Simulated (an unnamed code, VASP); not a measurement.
**Cross-check of Zn5B10H80C39O25F40 between VASP and the unnamed code**

One calculation is typed for both programs; each brings its own data sets. How far apart do they land? The cell is taken from a series of runs on this material, whose earlier steps may have relaxed, scaled, displaced or heated it; both programs get it as it stands.

Calculated with the unnamed code; plane waves, with VASP 6.6.1 beside it; RPBE with D4.

### 1. The starting structure

The cell holds 199 atoms: 39 C, 25 O, 80 H, 10 B, 40 F and 5 Zn. Cell: a = 13.110 Å, b = 13.090 Å, c = 13.209 Å, α = 91.0°, β = 89.8°, γ = 89.3°.

### 2. VASP: single point, RPBE with D4

With cell and atoms fixed, the geometry can't cause a difference; cores, projectors, grids and the points listed under the comparison can.

Lines of VASP's logs that name or quote its potential files are left out.

Contents of INCAR:

```
SYSTEM = Zn5B10H80C39O25F40
PREC = Accurate
ENCUT = 600
EDIFF = 1E-06
NELM = 120
ISMEAR = 0
SIGMA = 0.01
LREAL = Auto
ALGO = Normal
GGA = RP
IVDW = 13
NBANDS = 528
LORBIT = 11
LWAVE = .FALSE.
LCHARG = .FALSE.
ISIF = 2
LASPH = .TRUE.
GGA_COMPAT = .FALSE.
EFERMI = MIDGAP
NCORE = 4
```

Contents of POSCAR:

```
Zn5B10H80C39O25F40
1.0
   13.1097700000      0.0815900000      0.0262800000
    0.0815900000     13.0891400000     -0.1186900000
    0.0262800000     -0.1186900000     13.2086700000
C O H B F Zn
39 25 80 10 40 5
Direct
    0.3294600000      0.8793700000      0.5742600000
    0.3123100000      0.8016500000      0.7381000000
    0.2727900000      0.8800100000      0.8153800000
    0.1018400000      0.9234800000      0.8839700000
    0.9925500000      0.9032200000      0.8517700000
    0.9522400000      0.0459300000      0.7455600000
    0.9964400000      0.1938800000      0.3685700000
    0.8935400000      0.3454900000      0.3416600000
    0.9509800000      0.4121900000      0.2673200000
    0.9857700000      0.5867200000      0.2349000000
    0.9371900000      0.6061900000      0.1325200000
    0.8038800000      0.6932100000      0.0499100000
    0.6907900000      0.5557000000      0.3159600000
    0.5725800000      0.6442800000      0.2075500000
    0.4601500000      0.6664500000      0.1948600000
    0.3164700000      0.7455800000      0.2856800000
    0.3074400000      0.8510700000      0.2412600000
    0.3336500000      0.0256500000      0.2752200000
    0.9975300000      0.1858700000      0.0777500000
    0.9788800000      0.0142100000      0.1379900000
    0.9013500000      0.9443700000      0.1848000000
    0.7779700000      0.9527800000      0.3254800000
    0.7362100000      0.0349700000      0.3970100000
    0.5954400000      0.1289900000      0.3211700000
    0.0794200000      0.6438200000      0.6306400000
    0.0016700000      0.6002000000      0.5564600000
    0.9202500000      0.7322800000      0.6332900000
    0.5219300000      0.4982600000      0.6042900000
    0.5129900000      0.3853600000      0.6309400000
    0.5245200000      0.3870800000      0.4611700000
[... 163 atom lines left out ...]
    0.1849900000      0.5633300000      0.4114600000
    0.1074700000      0.8732500000      0.6589100000
    0.2498200000      0.4335200000      0.9710000000
    0.8134500000      0.1476000000      0.2248100000
    0.5104800000      0.2135000000      0.9828200000
    0.4755600000      0.6149000000      0.4038300000
```

Contents of KPOINTS:

```
Automatic mesh
0
Gamma
1 1 1
0 0 0
```

PAW data sets: C, O, H, B, F and Zn (PBE family, release 64).

The run is started by

```sh
$ mpirun -np 16 vasp_gam
```

Numbers of over 12 decimals in the logs are rounded to 6 here.

The log of the run:

```text
[banner, memory and clock lines left out]
running   16 mpi-ranks, on    1 nodes
[...]
|                                                                             |
|               ----> ADVICE to this user running VASP <----                  |
|                                                                             |
|     You enforced a specific xc type in the INCAR file but a different       |
|     [... a line on the potential file left out ...]
|     I HOPE YOU KNOW WHAT YOU ARE DOING!                                     |
|                                                                             |

 LDA part: xc-table for (Slater+PW92), standard interpolation
 POSCAR, INCAR and KPOINTS ok, starting setup
[...]
entering main loop
       N       E                     dE             d eps       ncg     rms          rms(c)
DAV:   1     0.865692283647E+04    0.86569E+04   -0.44134E+05  1056   0.160E+03
DAV:   2    -0.302447604423E+02   -0.86872E+04   -0.81706E+04  1256   0.403E+02
DAV:   3    -0.110545082253E+04   -0.10752E+04   -0.10604E+04  1248   0.162E+02
DAV:   4    -0.114715670374E+04   -0.41706E+02   -0.41437E+02  1280   0.362E+01
[...]
DAV:  20    -0.107354911021E+04    0.32398E-05   -0.67229E-06  1320   0.968E-03    0.386E-03
DAV:  21    -0.107354910916E+04    0.10418E-05   -0.49376E-06  1344   0.730E-03    0.246E-03
DAV:  22    -0.107354910900E+04    0.16751E-06   -0.17013E-06   912   0.299E-03
   1 F= -.10992792E+04 E0= -.10992792E+04  d E =0.000000E+00
```

From OUTCAR (step 2):

```text
  FREE ENERGIE OF THE ION-ELECTRON SYSTEM (eV)
  ---------------------------------------------------
  free  energy   TOTEN  =     -1099.2791552560 eV

  energy  without entropy=    -1099.2791552560  energy(sigma->0) =    -1099.27915526
```

The run ends at a pressure of 0.12 GPa, with forces up to 0.46 eV/Å.

### 3. The unnamed code: single point, RPBE with D4

The unnamed code runs on its default PAW (the set named soft_2) files.

The same cell, functional and mesh now go to the unnamed code, which takes its cutoff from its data sets.

Contents of input.yaml:

```yaml
crystal:
  lattice:
    - [13.10977, 0.08159, 0.02628]
    - [0.08159, 13.08914, -0.11869]
    - [0.02628, -0.11869, 13.20867]
  atoms:
    - { symbol: C, position: [0.32946, 0.87937, 0.57426] }
    - { symbol: O, position: [0.26495, 0.82046, 0.64069] }
    - { symbol: C, position: [0.31231, 0.80165, 0.7381] }
    - { symbol: C, position: [0.27279, 0.88001, 0.81538] }
    - { symbol: O, position: [0.16319, 0.87154, 0.80809] }
    - { symbol: C, position: [0.10184, 0.92348, 0.88397] }
    - { symbol: C, position: [0.99255, 0.90322, 0.85177] }
    - { symbol: O, position: [0.97563, 0.93694, 0.74904] }
    - { symbol: C, position: [0.95224, 0.04593, 0.74556] }
    - { symbol: H, position: [0.28622, 0.89428, 0.50562] }
    - { symbol: H, position: [0.39798, 0.83439, 0.5562] }
    - { symbol: H, position: [0.34984, 0.95216, 0.61097] }
    - { symbol: H, position: [0.39566, 0.80417, 0.73055] }
    - { symbol: H, position: [0.28969, 0.72495, 0.76046] }
    - { symbol: H, position: [0.29785, 0.86014, 0.89176] }
    - { symbol: H, position: [0.29537, 0.95839, 0.79798] }
    - { symbol: H, position: [0.11736, 0.88962, 0.95802] }
    - { symbol: H, position: [0.11997, 0.00516, 0.88656] }
    - { symbol: H, position: [0.97916, 0.82066, 0.85056] }
    - { symbol: H, position: [0.93714, 0.94142, 0.90285] }
    - { symbol: H, position: [0.93781, 0.06322, 0.66636] }
    - { symbol: H, position: [0.88391, 0.06166, 0.79162] }
    - { symbol: H, position: [0.01611, 0.0917, 0.77333] }
    - { symbol: C, position: [0.99644, 0.19388, 0.36857] }
    - { symbol: O, position: [0.90996, 0.23786, 0.31636] }
    - { symbol: C, position: [0.89354, 0.34549, 0.34166] }
    - { symbol: C, position: [0.95098, 0.41219, 0.26732] }
    - { symbol: O, position: [0.93146, 0.51561, 0.29691] }
    - { symbol: C, position: [0.98577, 0.58672, 0.2349] }
    - { symbol: C, position: [0.93719, 0.60619, 0.13252] }
[... 163 atom lines left out ...]
    - { symbol: F, position: [0.18499, 0.56333, 0.41146] }
    - { symbol: Zn, position: [0.10747, 0.87325, 0.65891] }
    - { symbol: Zn, position: [0.24982, 0.43352, 0.971] }
    - { symbol: Zn, position: [0.81345, 0.1476, 0.22481] }
    - { symbol: Zn, position: [0.51048, 0.2135, 0.98282] }
    - { symbol: Zn, position: [0.47556, 0.6149, 0.40383] }
kpoints:
  mp_grid: { grid: [1, 1, 1] }
hamiltonian:
  xc: rpbe
  dispersion: d4
scf:
  occupations: { method: fixed }
output:
  forces: true
  stress: true
  populations: true
  dos:
    method: { smearing: { sigma: 0.15 } }
    de: 0.1
    projected: { site_lists: { B: [B], C: [C], F: [F], H: [H], O: [O] } }
  eigenvalues: true
  write_density: true
  write_potential: true
  volumetric_format: npy
```

The run is started by

```sh
$ dft run input.yaml --threads 4 --pin off --max-ram 8192MiB --backend cpu --events-out ev --progress --plain --runs-dir out
```

The log of the run:

```text
Engine: dft, aarch64-unknown-linux-gnu
Pseudopotentials: kind: paw
Pseudopotential: C, paw, valence charge 4, recommended cutoff 420 eV (normal), C.paw
Pseudopotential: O, paw, valence charge 6, recommended cutoff 420 eV (normal), O.paw
Pseudopotential: H, paw, valence charge 1, recommended cutoff 420 eV (normal), H.paw
Pseudopotential: B, paw, valence charge 3, recommended cutoff 420 eV (normal), B.paw
Pseudopotential: F, paw, valence charge 7, recommended cutoff 420 eV (normal), F.paw
Pseudopotential: Zn, paw, valence charge 12, recommended cutoff 420 eV (normal), Zn.paw
Functional definition: RPBE
  parameter kappa = 0.804
  parameter beta = 0.066725
  exchange = rpbe_x(kappa = kappa, mu = beta*pi^2/3)
  correlation = pbe_c(beta = beta)
Crystal: 199 atoms, lattice volume = 2266.268 Å³
Basis set: ecut = 420 eV, 44259 PW (Γ), exchange–correlation on 180×180×180 points (8 copies of the dense FFT grid, shifted against one another)
Bands: 577, of which v1, the nominal top of the filled ones, is band 378 counted from 1 (377 counted from 0)
Symmetry: 1 space group operations
Space group: P1 (ITA 1), of the structure as read, at distance tolerance 1.3e-4 Å
k-points: 1
Non-local potential: C, projectors of the file, l = 0: 2, l = 1: 2, l = 2: 1
Non-local potential: O, projectors of the file, l = 0: 2, l = 1: 2, l = 2: 1
Non-local potential: H, projectors of the file, l = 0: 2, l = 1: 1
Non-local potential: B, projectors of the file, l = 0: 2, l = 1: 2, l = 2: 1
Non-local potential: F, projectors of the file, l = 0: 2, l = 1: 2, l = 2: 1
Non-local potential: Zn, projectors of the file, l = 0: 2, l = 1: 2, l = 2: 3, l = 3: 1
PAW form: soft (Blöchl's): semilocal exchange-correlation on the pseudo side does not see the compensation charge
PAW frozen core: C, regenerated for the run's functional, and the local potential with it (the file was generated under x = pbe(κ = 0.804, μ = 0.219515), c = pbe(β = 0.066725))
PAW frozen core: O, regenerated for the run's functional, and the local potential with it (the file was generated under x = pbe(κ = 0.804, μ = 0.219515), c = pbe(β = 0.066725))
PAW frozen core: B, regenerated for the run's functional, and the local potential with it (the file was generated under x = pbe(κ = 0.804, μ = 0.219515), c = pbe(β = 0.066725))
PAW frozen core: F, regenerated for the run's functional, and the local potential with it (the file was generated under x = pbe(κ = 0.804, μ = 0.219515), c = pbe(β = 0.066725))
PAW frozen core: Zn, regenerated for the run's functional, and the local potential with it (the file was generated under x = pbe(κ = 0.804, μ = 0.219515), c = pbe(β = 0.066725))
PAW one-centre angular grid: C, 110 points (default); XC on 64 Gauss nodes
PAW one-centre angular grid: O, 110 points (default); XC on 64 Gauss nodes
PAW one-centre angular grid: H, 110 points (default); XC on 64 Gauss nodes
PAW one-centre angular grid: B, 110 points (default); XC on 64 Gauss nodes
PAW one-centre angular grid: F, 110 points (default); XC on 64 Gauss nodes
PAW one-centre angular grid: Zn, 590 points (default); XC on 64 Gauss nodes
Initial density: superposition of atomic densities (neutral atoms: chi_scale 0, normalization atom), corrected by the library's trained network
Initial wavefunctions: pseudopotential atomic-orbital guess
Functional: x = rpbe, c = pbe(β = 0.066725)
SCF iter   1: F=—  HF=-76018.753513 eV  |F-HF|=—  |Δ(HF+E_count)|=         —  Δρ=6.15e-3  dr2=9.30e-1  ethr=1.77e-3  ⟨swp⟩=5.0  Hψ=1994  notcnv=0  defer=196
preconditioner: auto → Resta (q_TF=auto, 2.272 Å⁻¹)  ε∞=2.5  [insulator: Δε(μ)=4.538 eV  Ē_g=17.576 eV  n_scr=460 (ndim 8)  ℏωp=21.4 eV  f_vac=0.295  ε∞_Penn≈2.5]
SCF iter   2: F=—  HF=-76018.555750 eV  |F-HF|=—  |Δ(HF+E_count)|=   1.98e-1  Δρ=3.12e-3  dr2=2.32e-1  ethr=1.23e-4  ⟨swp⟩=2.0  Hψ=935  notcnv=0  defer=197
SCF iter   3: F=—  HF=-76018.506442 eV  |F-HF|=—  |Δ(HF+E_count)|=   4.93e-2  Δρ=1.46e-3  dr2=6.08e-2  ethr=3.07e-5  ⟨swp⟩=3.0  Hψ=724  notcnv=0  defer=197
SCF iter   4: F=—  HF=-76018.485068 eV  |F-HF|=—  |Δ(HF+E_count)|=   2.14e-2  Δρ=4.48e-4  dr2=5.56e-3  ethr=8.04e-6  ⟨swp⟩=2.0  Hψ=994  notcnv=0  defer=197
SCF iter   5: F=—  HF=-76018.483401 eV  |F-HF|=—  |Δ(HF+E_count)|=   1.67e-3  Δρ=2.69e-4  dr2=1.44e-3  ethr=7.36e-7  ⟨swp⟩=2.0  Hψ=755  notcnv=0  defer=197
SCF iter   6: F=—  HF=-76018.482882 eV  |F-HF|=—  |Δ(HF+E_count)|=   5.19e-4  Δρ=9.63e-5  dr2=1.81e-4  ethr=1.90e-7  ⟨swp⟩=2.0  Hψ=754  notcnv=0  defer=197
SCF iter   7: F=—  HF=-76018.482862 eV  |F-HF|=—  |Δ(HF+E_count)|=   2.01e-5  Δρ=2.57e-5  dr2=1.79e-5  ethr=2.39e-8  ⟨swp⟩=2.0  Hψ=719  notcnv=0  defer=193
[...]
--- Löwdin populations: 199 sites ---
  site symbol       q [e]
     0      C      4.2200
     1      O      6.3869
     2      C      4.0545
     3      C      4.0619
     4      O      6.3877
     5      C      4.0651
     6      C      4.0582
     7      O      6.3800
     8      C      4.2257
     9      H      0.7722
    10      H      0.7968
    11      H      0.8272
    12      H      0.7973
    13      H      0.7734
    14      H      0.7831
    15      H      0.8095
    16      H      0.7960
    17      H      0.8085
    18      H      0.7830
    19      H      0.8072
    20      H      0.7733
    21      H      0.8022
    22      H      0.8065
    23      C      4.2218
[...]
191      F      7.4098
   192      F      7.3748
   193      F      7.3508
   194     Zn     10.4835
   195     Zn     10.4086
   196     Zn     10.4854
   197     Zn     10.4211
   198     Zn     10.4702
  spilling = 0.010627 (of n_electrons = 756.000000)
```

Run time: 56 s. Hardware: 4 threads of Arm Neoverse V2, shared host; peak memory 3.6 GiB.

Reading the cycles: dr2 is the Hartree energy of the density residual (eV), the measure of convergence; HF is the Harris–Foulkes estimate of the energy, which meets the free energy F at convergence.

### 4. Side by side

Known differences besides the potentials themselves: fixed occupations in the unnamed code, narrow Gaussian smearing in VASP; the cutoff is 420 eV in the unnamed code and 600 eV in VASP (PREC = Accurate, projectors in real space); the unnamed code makes its cores anew for this functional, VASP keeps those of its PBE data sets. Total energies have different zeros and are not compared.

Both answers:

```tsv
quantity	unnamed code	VASP	difference
pressure (GPa)	-0.03	0.12	-0.15
gap on the k mesh (eV)	3.995	3.955	+0.041
```

Forces on 7 of the 199 atoms, those with the largest forces and the largest differences (eV/Å; atoms numbered as in POSCAR):

```tsv
atom	unnamed code x, y, z	VASP x, y, z
O56	-0.003, -0.002, -0.012	0.004, 0.148, 0.282
O59	0.003, -0.004, 0.008	0.033, -0.340, -0.302
O62	-0.004, -0.017, 0.010	-0.088, -0.352, 0.124
F164	-0.001, -0.011, 0.008	0.018, 0.203, 0.008
F165	-0.005, -0.006, 0.000	0.115, -0.100, -0.151
F171	-0.001, 0.003, -0.002	0.035, 0.068, 0.205
F194	0.002, 0.001, 0.004	-0.189, 0.053, -0.062
```

The forces differ by 63 meV/Å r.m.s., where the r.m.s. force is 0.005 eV/Å in the unnamed code and 0.062 eV/Å in VASP: the atoms lie near their places of rest in the unnamed code, so a percentage would say little (all taken over all components). A gap on the mesh is an upper bound, since the band edges may lie between its points.

### 5. Results

```yaml
r_m_s_force_difference_single_point_rpbe_with_d4: 63 meV/Å
difference_in_gap_on_the_k_mesh_single_point_rpbe_with_d4: 0.041 eV
```

In words: The r.m.s. force difference is 63 meV/Å (single point, RPBE with D4), beyond the 12 meV/Å picked in this series as the mark of a large difference. What causes the difference of the single point, RPBE with D4 pair stays open here. Such differences can come from data sets, numerical settings and the points named under the comparisons, not from the functional's error against experiment.

[Lines on the potential files, build, host, timing and source positions are cut from VASP's logs without a mark.]

[Logs are printed without paths, hosts, clocks, repeated set-up lines and the standing remarks that a program may print on its own settings, such as how far it seeks lower states.]

[Hosts, paths, dates, database ids (printed as entryN), source tags and the programs' standing remarks are cut or masked in the printed files.]

[VASP runs that did not converge can be left out without a line of their own.]
